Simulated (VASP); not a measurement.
These are PBE GGA, VASP's PBE PAW potentials (set 64) (plane waves; VASP) values and carry that method's errors.

VASP ran on this input.

### INCAR
```
! general
SYSTEM  = In31P32
PREC    = Normal
ENCUT   = 400   ! plane-wave cut-off (eV)
LREAL   = Auto   ! projection in real space or not
LASPH   = .TRUE.
ISYM    = 0
NELECT  = 251.0

! electronic loop
EDIFF   = 1E-5
NELM    = 100
NELMIN  = 4
ALGO    = Fast
LMAXMIX = 4   ! l cut-off of mixed one-centre charges

! smearing
ISMEAR  = 0   ! Gaussian
SIGMA   = 0.05

! functional
GGA     = PE

! spin
ISPIN   = 2   ! spin-polarised
MAGMOM  = 63*0.0159
NUPDOWN = 1

! ions
IBRION  = 2
NSW     = 60   ! most ionic steps
ISIF    = 2
EDIFFG  = -0.03   ! ionic stop

! output
LWAVE   = .FALSE.
LCHARG  = .FALSE.
LORBIT  = 10
```

**KPOINTS**
```
kpoints
0
G
1 1 1
0 0 0
```

**POSCAR**
```
In31P32
1
   11.9995217336     0.0000000000     0.0000000000
    0.0000000000    11.9995217336    -0.0000000000
   -0.0000000000    -0.0000000000    11.9995217336
In P
31 32
Direct
  0.5000000000   0.0000000000   0.0000000000
  0.7500000000   0.2500000000   0.0000000000
  0.7500000000   0.0000000000   0.2500000000
  0.0000000000   0.0000000000   0.0000000000
  0.2500000000   0.2500000000   0.0000000000
  0.5000000000   0.5000000000   0.0000000000
  0.7500000000   0.7500000000   0.0000000000
  0.2500000000   0.0000000000   0.2500000000
  0.5000000000   0.2500000000   0.2500000000
  0.7500000000   0.5000000000   0.2500000000
  0.5000000000   0.0000000000   0.5000000000
  0.7500000000   0.2500000000   0.5000000000
  0.7500000000   0.0000000000   0.7500000000
  0.0000000000   0.5000000000   0.0000000000
  0.2500000000   0.7500000000   0.0000000000
  0.0000000000   0.2500000000   0.2500000000
  0.2500000000   0.5000000000   0.2500000000
  0.5000000000   0.7500000000   0.2500000000
  0.0000000000   0.0000000000   0.5000000000
  0.2500000000   0.2500000000   0.5000000000
  0.7500000000   0.7500000000   0.5000000000
  0.2500000000   0.0000000000   0.7500000000
  0.5000000000   0.2500000000   0.7500000000
  0.7500000000   0.5000000000   0.7500000000
  0.0000000000   0.7500000000   0.2500000000
  0.0000000000   0.5000000000   0.5000000000
  0.2500000000   0.7500000000   0.5000000000
  0.0000000000   0.2500000000   0.7500000000
  0.2500000000   0.5000000000   0.7500000000
  0.5000000000   0.7500000000   0.7500000000
  0.0000000000   0.7500000000   0.7500000000
  0.6250000000   0.1250000000   0.1250000000
  0.8750000000   0.3750000000   0.1250000000
  0.8750000000   0.1250000000   0.3750000000
  0.1250000000   0.1250000000   0.1250000000
  0.3750000000   0.3750000000   0.1250000000
  0.6250000000   0.6250000000   0.1250000000
  0.8750000000   0.8750000000   0.1250000000
  0.3750000000   0.1250000000   0.3750000000
  0.6253970000   0.3789800000   0.3783840000
  0.8750000000   0.6250000000   0.3750000000
  0.6250000000   0.1250000000   0.6250000000
  0.8750000000   0.3750000000   0.6250000000
  0.8750000000   0.1250000000   0.8750000000
  0.1250000000   0.6250000000   0.1250000000
  0.3750000000   0.8750000000   0.1250000000
  0.1250000000   0.3750000000   0.3750000000
  0.3759010000   0.6266260000   0.3753440000
  0.6250000000   0.8750000000   0.3750000000
  0.1250000000   0.1250000000   0.6250000000
  0.3760340000   0.3789900000   0.6264110000
  0.6245470000   0.6226530000   0.6282850000
  0.8750000000   0.8750000000   0.6250000000
  0.3750000000   0.1250000000   0.8750000000
  0.6250000000   0.3750000000   0.8750000000
  0.8750000000   0.6250000000   0.8750000000
  0.1250000000   0.8750000000   0.3750000000
  0.1250000000   0.6250000000   0.6250000000
  0.3750000000   0.8750000000   0.6250000000
  0.1250000000   0.3750000000   0.8750000000
  0.3750000000   0.6250000000   0.8750000000
  0.6250000000   0.8750000000   0.8750000000
  0.1250000000   0.8750000000   0.8750000000
```

POTCAR, in this order: In P (PBE.64 set). Program: vasp_gam.

The resulting files:

OSZICAR:
```
...
RMM:   8    -0.263457670170E+03    0.36904E-04   -0.24410E-04   650   0.206E-02    0.923E-03
RMM:   9    -0.263457673022E+03   -0.28517E-05   -0.28804E-05   427   0.111E-02
   6 F= -.26345767E+03 E0= -.26343841E+03  d E =-.170951E-01  mag=     1.0000
       N       E                     dE             d eps       ncg     rms          rms(c)
DAV:   1    -0.263462224548E+03   -0.45544E-02   -0.24747E-01   720   0.734E-01    0.192E-01
RMM:   2    -0.263463502342E+03   -0.12778E-02   -0.13618E-02   632   0.225E-01    0.477E-02
RMM:   3    -0.263463765910E+03   -0.26357E-03   -0.25415E-03   638   0.105E-01    0.532E-02
RMM:   4    -0.263463804651E+03   -0.38741E-04   -0.54043E-04   711   0.468E-02    0.543E-02
RMM:   5    -0.263463781973E+03    0.22678E-04   -0.79267E-05   539   0.195E-02    0.402E-02
RMM:   6    -0.263463770094E+03    0.11879E-04   -0.77943E-05   525   0.133E-02    0.160E-02
RMM:   7    -0.263463774747E+03   -0.46527E-05   -0.42360E-05   458   0.919E-03
   7 F= -.26346377E+03 E0= -.26344451E+03  d E =-.610172E-02  mag=     1.0000
       N       E                     dE             d eps       ncg     rms          rms(c)
DAV:   1    -0.263459196040E+03    0.45741E-02   -0.22256E+00   638   0.220E+00    0.602E-01
RMM:   2    -0.263470940673E+03   -0.11745E-01   -0.12539E-01   632   0.680E-01    0.147E-01
RMM:   3    -0.263473440450E+03   -0.24998E-02   -0.23931E-02   639   0.317E-01    0.167E-01
RMM:   4    -0.263473779166E+03   -0.33872E-03   -0.48276E-03   719   0.140E-01    0.172E-01
RMM:   5    -0.263473592468E+03    0.18670E-03   -0.67260E-04   659   0.582E-02    0.137E-01
RMM:   6    -0.263473465948E+03    0.12652E-03   -0.56389E-04   636   0.370E-02    0.628E-02
RMM:   7    -0.263473505373E+03   -0.39425E-04   -0.48560E-04   644   0.291E-02    0.334E-02
RMM:   8    -0.263473490491E+03    0.14882E-04   -0.41351E-05   471   0.139E-02    0.230E-02
RMM:   9    -0.263473473302E+03    0.17189E-04   -0.69841E-05   516   0.109E-02    0.970E-03
RMM:  10    -0.263473475410E+03   -0.21082E-05   -0.14900E-05   397   0.630E-03
   8 F= -.26347348E+03 E0= -.26345422E+03  d E =-.158024E-01  mag=     1.0000
       N       E                     dE             d eps       ncg     rms          rms(c)
DAV:   1    -0.263477219480E+03   -0.37462E-02   -0.25842E-01   720   0.781E-01    0.240E-01
RMM:   2    -0.263478652405E+03   -0.14329E-02   -0.15969E-02   632   0.251E-01    0.602E-02
RMM:   3    -0.263478923089E+03   -0.27068E-03   -0.29076E-03   650   0.116E-01    0.534E-02
RMM:   4    -0.263478960420E+03   -0.37331E-04   -0.64003E-04   708   0.523E-02    0.555E-02
RMM:   5    -0.263478919362E+03    0.41059E-04   -0.13263E-04   615   0.238E-02    0.276E-02
RMM:   6    -0.263478925150E+03   -0.57883E-05   -0.14712E-04   591   0.178E-02    0.131E-02
RMM:   7    -0.263478920141E+03    0.50083E-05   -0.17341E-05   405   0.859E-03
   9 F= -.26347892E+03 E0= -.26345965E+03  d E =-.544473E-02  mag=     1.0000
       N       E                     dE             d eps       ncg     rms          rms(c)
DAV:   1    -0.263479442358E+03   -0.51721E-03   -0.20855E-01   688   0.700E-01    0.213E-01
RMM:   2    -0.263480625225E+03   -0.11829E-02   -0.13039E-02   632   0.226E-01    0.534E-02
RMM:   3    -0.263480835263E+03   -0.21004E-03   -0.22983E-03   647   0.104E-01    0.491E-02
RMM:   4    -0.263480866477E+03   -0.31214E-04   -0.53306E-04   706   0.474E-02    0.520E-02
RMM:   5    -0.263480832865E+03    0.33612E-04   -0.10358E-04   598   0.213E-02    0.267E-02
RMM:   6    -0.263480838521E+03   -0.56564E-05   -0.14408E-04   585   0.171E-02    0.136E-02
RMM:   7    -0.263480832415E+03    0.61064E-05   -0.18254E-05   407   0.844E-03
  10 F= -.26348083E+03 E0= -.26346155E+03  d E =-.735701E-02  mag=     1.0000
       N       E                     dE             d eps       ncg     rms          rms(c)
DAV:   1    -0.263480842386E+03   -0.38645E-05   -0.96418E-03   744   0.151E-01    0.435E-02
RMM:   2    -0.263480898439E+03   -0.56054E-04   -0.61639E-04   632   0.491E-02    0.118E-02
RMM:   3    -0.263480905918E+03   -0.74785E-05   -0.10100E-04   591   0.222E-02    0.124E-02
RMM:   4    -0.263480906738E+03   -0.82005E-06   -0.21952E-05   404   0.101E-02
  11 F= -.26348091E+03 E0= -.26346163E+03  d E =-.743133E-02  mag=     1.0000
       N       E                     dE             d eps       ncg     rms          rms(c)
DAV:   1    -0.263482096348E+03   -0.11904E-02   -0.23514E-01   656   0.752E-01    0.213E-01
RMM:   2    -0.263483345275E+03   -0.12489E-02   -0.13745E-02   632   0.233E-01    0.519E-02
RMM:   3    -0.263483598400E+03   -0.25312E-03   -0.25765E-03   643   0.110E-01    0.523E-02
RMM:   4    -0.263483633455E+03   -0.35056E-04   -0.54596E-04   712   0.492E-02    0.536E-02
RMM:   5    -0.263483601206E+03    0.32249E-04   -0.98480E-05   595   0.216E-02    0.302E-02
RMM:   6    -0.263483601729E+03   -0.52277E-06   -0.12555E-04   587   0.165E-02    0.112E-02
RMM:   7    -0.263483600350E+03    0.13787E-05   -0.13329E-05   392   0.789E-03
  12 F= -.26348360E+03 E0= -.26346432E+03  d E =-.269361E-02  mag=     1.0000
       N       E                     dE             d eps       ncg     rms          rms(c)
DAV:   1    -0.263483182512E+03    0.41922E-03   -0.19353E-01   704   0.685E-01    0.192E-01
RMM:   2    -0.263484234753E+03   -0.10522E-02   -0.11520E-02   632   0.213E-01    0.465E-02
RMM:   3    -0.263484442625E+03   -0.20787E-03   -0.21270E-03   642   0.994E-02    0.484E-02
RMM:   4    -0.263484470618E+03   -0.27993E-04   -0.44854E-04   714   0.447E-02    0.498E-02
RMM:   5    -0.263484442919E+03    0.27699E-04   -0.82641E-05   578   0.197E-02    0.274E-02
RMM:   6    -0.263484443457E+03   -0.53855E-06   -0.10464E-04   573   0.150E-02    0.103E-02
RMM:   7    -0.263484442342E+03    0.11150E-05   -0.11403E-05   386   0.723E-03
  13 F= -.26348444E+03 E0= -.26346518E+03  d E =-.353560E-02  mag=     1.0000
       N       E                     dE             d eps       ncg     rms          rms(c)
DAV:   1    -0.263485303530E+03   -0.86007E-03   -0.14296E-01   688   0.622E-01    0.186E-01
RMM:   2    -0.263486108621E+03   -0.80509E-03   -0.91747E-03   632   0.197E-01    0.435E-02
RMM:   3    -0.263486278498E+03   -0.16988E-03   -0.17327E-03   643   0.930E-02    0.442E-02
RMM:   4    -0.263486296824E+03   -0.18326E-04   -0.34164E-04   706   0.416E-02    0.418E-02
RMM:   5    -0.263486277297E+03    0.19527E-04   -0.10185E-04   610   0.204E-02    0.132E-02
RMM:   6    -0.263486282489E+03   -0.51924E-05   -0.51841E-05   504   0.124E-02
  14 F= -.26348628E+03 E0= -.26346701E+03  d E =-.184015E-02  mag=     1.0000
       N       E                     dE             d eps       ncg     rms          rms(c)
DAV:   1    -0.263486014150E+03    0.26315E-03   -0.10396E-01   720   0.532E-01    0.163E-01
RMM:   2    -0.263486598747E+03   -0.58460E-03   -0.68092E-03   632   0.170E-01    0.390E-02
RMM:   3    -0.263486737122E+03   -0.13837E-03   -0.13796E-03   659   0.810E-02    0.391E-02
RMM:   4    -0.263486749549E+03   -0.12428E-04   -0.24137E-04   689   0.350E-02    0.353E-02
RMM:   5    -0.263486735285E+03    0.14264E-04   -0.76854E-05   599   0.175E-02    0.120E-02
RMM:   6    -0.263486739390E+03   -0.41044E-05   -0.39466E-05   462   0.108E-02
  15 F= -.26348674E+03 E0= -.26346746E+03  d E =-.229705E-02  mag=     1.0000
       N       E                     dE             d eps       ncg     rms          rms(c)
DAV:   1    -0.263487524625E+03   -0.78934E-03   -0.98034E-02   688   0.516E-01    0.148E-01
RMM:   2    -0.263488044422E+03   -0.51980E-03   -0.61056E-03   632   0.161E-01    0.394E-02
RMM:   3    -0.263488184844E+03   -0.14042E-03   -0.13575E-03   681   0.779E-02    0.405E-02
RMM:   4    -0.263488193764E+03   -0.89202E-05   -0.19638E-04   626   0.318E-02    0.342E-02
RMM:   5    -0.263488183010E+03    0.10755E-04   -0.92968E-05   596   0.186E-02    0.116E-02
RMM:   6    -0.263488188575E+03   -0.55654E-05   -0.39381E-05   460   0.110E-02
  16 F= -.26348819E+03 E0= -.26346891E+03  d E =-.144919E-02  mag=     1.0000
```

File OUTCAR:
```
------------------------ aborting loop because EDIFF is reached ----------------------------------------
  FORCE on cell =-STRESS in cart. coord.  units (eV):
  Direction    XX          YY          ZZ          XY          YZ          ZX
  --------------------------------------------------------------------------------------
  Total      -21.3693154    -21.3353801    -21.2886216      0.0034153     -0.0431363     -0.0000865
  in kB      -19.8156983    -19.7842302    -19.7408712      0.0031670     -0.0400001     -0.0000802
  external PRESSURE =     -19.7802665 kB  Pullay stress =       0.0000000 kB
  volume of cell :     1727.79
      direct lattice vectors                 reciprocal lattice vectors
    11.999521734  0.000000000  0.000000000     0.083336655  0.000000000  0.000000000
     0.000000000 11.999521734  0.000000000     0.000000000  0.083336655  0.000000000
     0.000000000  0.000000000 11.999521734     0.000000000  0.000000000  0.083336655
  FREE ENERGIE OF THE ION-ELECTRON SYSTEM (eV)
  ---------------------------------------------------
  free  energy   TOTEN  =      -263.4881885750 eV

  energy  without entropy=     -263.4496257470  energy(sigma->0) =     -263.46890716

 total charge

# of ion       s       p       d       tot
------------------------------------------
    1        1.169   1.328   0.198   2.696
    2        1.162   1.354   0.208   2.724
    3        1.162   1.352   0.208   2.722
    4        1.161   1.351   0.208   2.719
    5        1.162   1.352   0.208   2.722
    6        1.159   1.351   0.208   2.719
    7        1.162   1.350   0.208   2.720
    8        1.162   1.353   0.208   2.723
    9        1.165   1.336   0.201   2.702
   10        1.165   1.335   0.201   2.701
   11        1.159   1.352   0.209   2.719
   12        1.165   1.338   0.202   2.705
   13        1.162   1.351   0.208   2.721
   14        1.169   1.326   0.198   2.694
   15        1.162   1.352   0.208   2.721
   16        1.162   1.353   0.208   2.723
   17        1.165   1.335   0.201   2.701
   18        1.165   1.336   0.202   2.702
   19        1.169   1.328   0.198   2.696
   20        1.165   1.335   0.201   2.702
   21        1.165   1.337   0.202   2.704
   22        1.162   1.351   0.208   2.721
   23        1.165   1.338   0.202   2.705
   24        1.165   1.338   0.202   2.706
   25        1.162   1.351   0.208   2.720
   26        1.159   1.353   0.209   2.720
   27        1.165   1.337   0.202   2.704
   28        1.162   1.352   0.208   2.721
   29        1.165   1.336   0.202   2.703
   30        1.165   1.337   0.202   2.704
   31        1.162   1.350   0.207   2.719
   32        1.036   1.447   0.000   2.484
   33        1.036   1.447   0.000   2.483
   34        1.036   1.448   0.000   2.484
   35        1.032   1.457   0.000   2.489
   36        1.029   1.460   0.000   2.489
   37        1.029   1.461   0.000   2.490
   38        1.032   1.456   0.000   2.488
   39        1.029   1.460   0.000   2.489
   40        1.072   1.366   0.000   2.438
   41        1.029   1.460   0.000   2.489
   42        1.029   1.461   0.000   2.490
   43        1.029   1.461   0.000   2.490
   44        1.032   1.456   0.000   2.489
   45        1.036   1.447   0.000   2.483
   46        1.036   1.448   0.000   2.484
   47        1.029   1.460   0.000   2.489
   48        1.072   1.365   0.000   2.437
   49        1.029   1.461   0.000   2.490
   50        1.036   1.447   0.000   2.483
   51        1.072   1.365   0.000   2.437
   52        1.072   1.365   0.000   2.437
   53        1.036   1.446   0.000   2.483
   54        1.036   1.447   0.000   2.484
   55        1.029   1.461   0.000   2.490
   56        1.036   1.447   0.000   2.483
   57        1.036   1.447   0.000   2.483
   58        1.029   1.461   0.000   2.490
   59        1.029   1.461   0.000   2.490
   60        1.036   1.448   0.000   2.484
   61        1.029   1.461   0.000   2.490
   62        1.036   1.447   0.000   2.483
   63        1.032   1.456   0.000   2.488
--------------------------------------------------
tot         69.260  87.830   6.343 163.433

 magnetization (x)

# of ion       s       p       d       tot
------------------------------------------
    1       -0.002   0.004   0.003   0.005
    2       -0.001  -0.001   0.000  -0.002
    3       -0.001  -0.001   0.000  -0.002
    4       -0.000  -0.001   0.000  -0.001
    5       -0.001  -0.001   0.000  -0.002
    6        0.001  -0.002  -0.001  -0.003
    7       -0.001  -0.001   0.000  -0.002
    8       -0.001  -0.001   0.000  -0.002
    9       -0.001   0.003   0.003   0.004
   10       -0.001   0.003   0.003   0.005
   11        0.001  -0.002  -0.001  -0.003
   12       -0.001   0.003   0.003   0.005
   13       -0.001  -0.001   0.000  -0.002
   14       -0.002   0.004   0.003   0.005
   15       -0.001  -0.001   0.000  -0.002
   16       -0.001  -0.001   0.000  -0.002
   17       -0.001   0.003   0.003   0.005
   18       -0.001   0.003   0.003   0.005
...
```
(Selected blocks of OUTCAR.)

**CONTCAR**
```
In31P32
   1.00000000000000
    11.9995217336000000    0.0000000000000000    0.0000000000000000
     0.0000000000000000   11.9995217336000000    0.0000000000000000
     0.0000000000000000    0.0000000000000000   11.9995217336000000
  In              P
    31    32
Direct
     0.4999232601538577    0.0005851010357541    0.0001418979187876
     0.7493936037267198    0.2502911888032597    0.9997366134667647
     0.7494532401222470    0.9994539560785342    0.2508449210796382
     0.0001530312059438    0.0003541697323229    0.0004407608632912
     0.2503335559433900    0.2506200947632016    0.0003204702802028
     0.5001322436769943    0.5001592569626503    0.0000247494655366
     0.7496754056408635    0.7494381031047836    0.0004312467660788
     0.2505678437292377    0.0004680458283976    0.2505980820428754
     0.5017880559056240    0.2534731322651006    0.2534370902251897
     0.7465360374202907    0.4982134341000713    0.2534230927164980
     0.5004323019758925    0.0000159486649579    0.5004809395829114
     0.7467793238873325    0.2535738680728628    0.4982320005472480
     0.7495062793324443    0.0004101983086750    0.7496609674143506
     0.0000087634890996    0.4998535051837912    0.0005408096388986
     0.2505465299281268    0.7499552367662401    0.9994874012564297
     0.0004463581359419    0.2505805060453038    0.2505511709870824
     0.2531326415150869    0.5018606543802426    0.2532282521388663
     0.4983122521953122    0.7470109324854509    0.2529737014792087
     0.9999812231834379    0.0006548917266112    0.4999714933927042
     0.2533065526982241    0.2533070532952286    0.5018154557000953
     0.7468592988834017    0.7468337418972276    0.5017514115860350
     0.2508409590360600    0.9994267581072706    0.7494141512795385
     0.4984546984226015    0.2534667268551377    0.7470942966378251
     0.7469268111305888    0.5017482932379648    0.7470902465764879
     0.9997151296623493    0.7496260611775843    0.2505984600584926
     0.0000100416633861    0.5001702914889530    0.5003175405481646
     0.2530484119179517    0.7469611492330919    0.4982141333312498
     0.9994777722723073    0.2504952805478167    0.7496738225358957
     0.2530398942128394    0.4983134956042419    0.7470862977711767
     0.5017273850281584    0.7467027839547837    0.7471921762202959
     0.0004641650300890    0.7494631668934900    0.7495185877903568
     0.6254501673802250    0.1256005156374625    0.1259370665393781
     0.8741910846427855    0.3743460733853867    0.1257314596772600
     0.8743122666062197    0.1258770515027240    0.3745851702499361
     0.1252992221841512    0.1252972696449201    0.1252996434035029
     0.3751880155250111    0.3752060202278418    0.1258044811948086
     0.6248750756576031    0.6249485999753802    0.1258492205683527
     0.8749665097499546    0.8750929863306558    0.1252042784796500
     0.3753162392796633    0.1256972251794604    0.3754688929304035
     0.6185312284205001    0.3815059778971645    0.3816662041146982
     0.8742970620653376    0.6248944254409742    0.3753532742489071
     0.6250475432181641    0.1260605756656904    0.6250180325473900
     0.8743043834820542    0.3753066391764303    0.6248344034563190
     0.8749278332985505    0.1249868258186011    0.8751964703946062
     0.1256579149097361    0.6257828930156081    0.1254836523095750
     0.3745360219264453    0.8747396151658753    0.1255515399587304
     0.1257194970119903    0.3752676476675224    0.3753394372926779
     0.3812621524049260    0.6189271176617008    0.3812101184296556
     0.6247861278758257    0.8742379744977369    0.3753928935946672
     0.1257362013264784    0.1256516681343863    0.6256103341023778
     0.3812875643979634    0.3814082708145417    0.6191056560021810
     0.6189200022577930    0.6189004843060735    0.6191066920282515
     0.8745361150127963    0.8746072114071494    0.6254339596802981
     0.3745203669776825    0.1257915576626285    0.8743068260040191
     0.6250492307663037    0.3752649889725766    0.8744676359897753
     0.8745533344009893    0.6253441568443192    0.8744782205806357
     0.1255290455504436    0.8747758732416016    0.3746761247018677
     0.1259543799304425    0.6250097261029305    0.6247291991103540
     0.3754192271659614    0.8741011324530965    0.6248050402190354
     0.1253249322216364    0.3745223333160845    0.8744149262917604
     0.3751339497305286    0.6248034603390025    0.8744428570169418
     0.6253938417652677    0.8745158340218896    0.8746590467208498
     0.1248793917307638    0.8752898418915839    0.8749690008629487
```

The cell is charged, with a uniform compensating background. The supercell is sampled at Γ alone, which is coarse: total energies, pressure and levels can be off, energies of defects by several tenths of an eV.

The cell is a supercell with a defect, built from InP (zinc blende): vac_In, charge +2. The smearing spreads the unpaired electron evenly over three degenerate levels, so the relaxed vacancy stays nearly tetrahedral. A Jahn–Teller distortion, which whole occupations could bring, is not captured here.
